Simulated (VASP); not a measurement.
Here is a VASP 6.6.1 calculation.

Contents of POSCAR:

```
SiBr2
1.0
   11.0000000000      0.0000000000      0.0000000000
    0.0000000000     13.0000000000      0.0000000000
    0.0000000000      0.0000000000     11.0000000000
Br Si
2 1
Cartesian
    6.3855500500      8.0883500100      6.0576499500
    5.1944500300      4.9536500000      5.0789500300
    4.6404499900      7.1319500200      5.0103499600
```

Contents of INCAR.step1:

```
PREC = Accurate
ENCUT = 520
EDIFF = 1E-5
ISMEAR = 0
SIGMA = 0.01
LREAL = F
LASPH = T
NELM = 100
ALGO = Normal
ISIF = 2
LWAVE = T
LCHARG = F
NBANDS = 16
GGA = PE
```

File INCAR.step2:

```
PREC = Accurate
ENCUT = 520
EDIFF = 1E-6
ISMEAR = 0
SIGMA = 0.01
LREAL = F
LASPH = T
NELM = 100
ALGO = Normal
ISIF = 2
LWAVE = F
LCHARG = F
METAGGA = R2SCAN
LHFCALC = T
AEXX = 0.25
LMIXTAU = T
PRECFOCK = Normal
HFRCUT = -1
NBANDS = 16
ISTART = 1
```

KPOINTS

```
regular mesh
0
Gamma
  1 1 1
```

Potentials or basis: VASP PAW PBE potentials, release 64 (Br, Si).

The run is started by

```bash
$ cat potpaw_PBE.64/Br/POTCAR potpaw_PBE.64/Si/POTCAR > POTCAR
$ cp INCAR.step1 INCAR
$ mpirun -np 1 vasp_gam > vasp.out
$ cp INCAR.step2 INCAR
$ mpirun -np 1 vasp_gam > vasp.out
```

Q: Estimate the largest force.

A: 0.261 eV/Å.

Q: Estimate the gap between the frontier levels.

A: 4.66 eV.

Forces in eV/Å, atoms in the order of the input:
```
Br  -0.154 -0.092 -0.101
Br  -0.052  0.212 -0.005
Si   0.206 -0.119  0.106
```

Caveat: the PAW data sets were made with another functional, which shifts forces and pressure a little.

The r2SCAN0 single point behind this (3 atoms in its input) took 17 min of wall time on one MPI rank of Intel Xeon Platinum 8488C (Sapphire Rapids). The host was shared with other jobs.
